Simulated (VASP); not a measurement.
Given:

```
CELL_PARAMETERS angstrom
      4.40175     2.27379     2.27379
      2.27379     4.40175     2.27379
      2.27379     2.27379     4.40175
ATOMIC_POSITIONS crystal
  Fe 0.00000 0.00000 0.00000
  Fe 0.50000 0.50000 0.50000
  O  0.25000 0.25000 0.25000
  O  0.75000 0.75000 0.75000
```
Starting moments (μB, in the order of the record's atoms Fe Fe O O): 3.8 -3.8 0.0 0.0.

Calculation: PBE GGA + U (Dudarev), VASP's PBE PAW potentials (set 64) (plane waves; VASP). Settings: 520 eV cut-off, 13×13×13 Γ-centred mesh, tetrahedra with Blöchl corrections, potentials Fe O, U − J: Fe 5.30 eV.

The cores are frozen, which limits the accuracy of field gradients.

Problem. Give the principal components of the electric field gradient (V/Å²) and the asymmetry η at each nucleus.

Solution. 
```json
[
 {"atom": "Fe1", "Vxx": "-19.4", "Vyy": "-19.4", "Vzz": "38.7", "η": "0.00"},
 {"atom": "Fe2", "Vxx": "-19.4", "Vyy": "-19.4", "Vzz": "38.7", "η": "0.00"},
 {"atom": "O3", "Vxx": "-6.3", "Vyy": "-6.3", "Vzz": "12.7", "η": "0.00"},
 {"atom": "O4", "Vxx": "-6.3", "Vyy": "-6.3", "Vzz": "12.7", "η": "0.00"}
]
```

The compound is FeO in the rock salt, AFM-II order structure. It was relaxed first.
